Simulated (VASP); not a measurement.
# RuF2 (R-3m) in VASP: further runs, part 3 of 3

VASP 6.6.1. Earlier steps stand in the parts before.

### Step 6. Single point, r2SCAN+U, collinear spin, ferromagnetic start

Input file INCAR:

```
PREC = Accurate ; ENCUT = 520
EDIFF = 1E-7 ; ISMEAR = 0
SIGMA = 0.05 ; LREAL = False
LASPH = True ; NELM = 60
ALGO = Normal ; ISIF = 2
LWAVE = False ; LCHARG = False
ISPIN = 2 ; MAGMOM = 1 0 0
LORBIT = 11 ; LMAXMIX = 4
LDAU = True ; LDAUTYPE = 2
LDAUL = 2 -1 ; LDAUU = 5 0
LDAUJ = 0 0 ; LDAUPRINT = 1
METAGGA = R2SCAN ; LMIXTAU = True
```

Input file KPOINTS:

```
Automatic mesh
0
Gamma
  7 7 7
```

Input file POSCAR:

```
RuF2
1.0
    1.4766179400      0.8525257600      4.4643721500
   -1.4766179400      0.8525257600      4.4643721500
    0.0000000000     -1.7050515300      4.4643721500
Ru F
1 2
Direct
    0.0000000000      0.0000000000      0.0000000000
    0.2520000000      0.2520000000      0.2520000000
    0.7480000000      0.7480000000      0.7480000000
```

Potentials or basis: VASP PAW PBE potentials, release 64 (Ru_pv, F).

The run is started by

```
$ cat potpaw_PBE.64/Ru_pv/POTCAR potpaw_PBE.64/F/POTCAR > POTCAR
$ mpirun -np 1 vasp_std > vasp.out
```

OUTCAR:

```text
PREC = Accurate
   ENCUT = 520
   EDIFF = 1E-7
   ISMEAR = 0
   LREAL = False
   LASPH = True
   NELM = 60
   ISIF = 2
   ISPIN = 2
   LORBIT = 11
   METAGGA = R2SCAN

 ion  position               nearest neighbor table
   1  0.000  0.000  0.000-   3 2.02   2 2.02   3 2.02   3 2.02   2 2.02   2 2.02
   2  0.252  0.252  0.252-   1 2.02   1 2.02   1 2.02
   3  0.748  0.748  0.748-   1 2.02   1 2.02   1 2.02

  LATTYP: Found a trigonal (rhomboedric) cell.
 ALAT       =     4.7788931151
 COS(alpha) =     0.8090535270

  Lattice vectors:

 A1 = (   1.4766179400,   0.8525257600,   4.4643721500)
 A2 = (  -1.4766179400,   0.8525257600,   4.4643721500)
 A3 = (   0.0000000000,  -1.7050515300,   4.4643721500)

Analysis of symmetry for initial positions (statically):
[... 253 lines left out ...]
      5     -20.5037      1.00000
      6      -3.7365      1.00000
[... 1049 lines left out ...]
     18      15.5497      0.00000
     19      16.8102      0.00000

 [... further k-points ...]

------------------------ aborting loop because EDIFF is reached ----------------------------------------

  FORCE on cell =-STRESS in cart. coord.  units (eV):
  Direction    XX          YY          ZZ          XY          YZ          ZX
  --------------------------------------------------------------------------------------
  -------------------------------------------------------------------------------------
  Total        8.9015168      8.9015168      4.6885763      0.0000000     -0.0000000      0.0000000
  in kB      422.9483220    422.9483202    222.7738861      0.0000000     -0.0000002      0.0000000
  external PRESSURE =     356.2235094 kB  Pullay stress =       0.0000000 kB

 VOLUME and BASIS-vectors are now :
 -----------------------------------------------------------------------------
  energy-cutoff  :      520.00
  volume of cell :       33.72
      direct lattice vectors                 reciprocal lattice vectors
     1.476617940  0.852525760  4.464372150     0.338611625  0.195497513  0.074665221
    -1.476617940  0.852525760  4.464372150    -0.338611625  0.195497513  0.074665221
     0.000000000 -1.705051530  4.464372150     0.000000000 -0.390995026  0.074665221

 POSITION                                       TOTAL-FORCE (eV/Angst)
 -----------------------------------------------------------------------------------
      0.00000      0.00000      0.00000         0.000000      0.000000      0.000000
      0.00000     -0.00000      3.37507         0.000000      0.000000     -2.059441
      0.00000     -0.00000     10.01805         0.000000     -0.000000      2.059441
 -----------------------------------------------------------------------------------
    total drift:                               -0.000000      0.000000     -0.000000

  FREE ENERGIE OF THE ION-ELECTRON SYSTEM (eV)
  ---------------------------------------------------
  free  energy   TOTEN  =       -31.8077366485 eV

  energy  without entropy=      -31.8077366485  energy(sigma->0) =      -31.80773665

 total charge

# of ion       s       p       d       tot
------------------------------------------
    1        0.216   6.198   6.166  12.579
    2        1.741   4.428   0.000   6.169
    3        1.741   4.428   0.000   6.169
--------------------------------------------------
tot          3.699  15.054   6.166  24.918

 magnetization (x)

# of ion       s       p       d       tot
------------------------------------------
    1        0.000  -0.000  -0.000  -0.000
    2        0.000   0.000   0.000   0.000
    3        0.000   0.000   0.000   0.000
--------------------------------------------------
tot          0.000   0.000  -0.000   0.000
```

stdout:

```text
POSCAR found type information on POSCAR RuF
 POSCAR found :  2 types and       3 ions
 scaLAPACK will be used
 -----------------------------------------------------------------------------
|                                                                             |
|                                                                             |
|     You enforced a specific xc type in the INCAR file but a different       |
|     I HOPE YOU KNOW WHAT YOU ARE DOING!                                     |
|                                                                             |
 -----------------------------------------------------------------------------

 LDA part: xc-table for (None), standard interpolation
 POSCAR, INCAR and KPOINTS ok, starting setup
 FFT: planning ... GRIDC
 FFT: planning ... GRID_SOFT
 FFT: planning ... GRID
 WAVECAR not read
 entering main loop
```

Wall time 7.2 min (1 thread of AMD EPYC 9R45 (Zen 5), shared host); peak memory 0.26 GiB.

What came out:

* Free energy: -31.8077 eV
* Pressure: 35.6 GPa
* Largest force: 2.059 eV/Å
* Band gap on the k mesh: 4.37 eV, indirect (least direct gap 4.61 eV)
* Net moment: 0.00 μB per cell
* Valence electrons inside the program's atomic spheres: Ru 12.58; F 6.17

Forces on the atoms (eV/Å):
```
Ru   0.000  0.000  0.000
F    0.000  0.000 -2.059
F    0.000  0.000  2.059
```

Eigenvalues of the final occupation matrices:
| site | spin | trace | eigenvalues |
| --- | --- | --- | --- |
| site 1 d | 1 | 3.11 | 0.17 0.17 0.92 0.92 0.92 |
| site 1 d | 2 | 3.11 | 0.17 0.17 0.92 0.92 0.92 |

Caveat: the pressure on the cell as given is tens of GPa; the PAW data sets were made with another functional, which shifts forces and pressure a little; an odd mesh through Γ misses points on the zone boundary, where band edges often lie.

### Step 7. The runs side by side

| level | spin | U | fixed moment (μB) | gap on the mesh (eV) | pressure (GPa) | moment (μB) | largest force (eV/Å) |
| --- | --- | --- | --- | --- | --- | --- | --- |
| PBEsol+U | collinear, ferromagnetic start | Ru d U = 8 eV | - | 4.67 | 32.9 | 0.00 | 1.86 |
| PBEsol+U | collinear, zero start | Ru d U = 8 eV | - | 4.67 | 32.9 | 0.00 | 1.86 |
| PBEsol+U | collinear, random start | Ru d U = 8 eV | - | 4.67 | 32.9 | 0.00 | 1.86 |
| PBEsol+U | collinear, ferromagnetic start | Ru d U = 8 eV | 0 | - | 32.9 | 0.00 | 1.86 |
| r2SCAN+U | collinear, ferromagnetic start | Ru d U = 5 eV | - | 4.37 | 35.6 | 0.00 | 2.06 |

Alike in all rows: task single point; potentials or basis VASP PAW PBE potentials, release 64 (Ru_pv, F); cell as given; k mesh 7 × 7 × 7; cutoff (eV) 520; smearing gaussian 0.05 eV.

On the cell as given the gap runs from 4.37 eV (r2SCAN+U) to 4.67 eV (PBEsol+U). The pressure there spans 32.9 GPa (PBEsol+U) to 35.6 GPa (r2SCAN+U); a positive pressure means that this level wants a larger cell, a negative one a smaller.

Caveats: the pressure on the cell as given is tens of GPa; the PAW data sets were made with another functional, which shifts forces and pressure a little; an odd mesh through Γ misses points on the zone boundary, where band edges often lie (some runs); the total moment is fixed, so each spin has its own Fermi level (some runs).

Absolute energies hang on the potentials; compare differences alone.
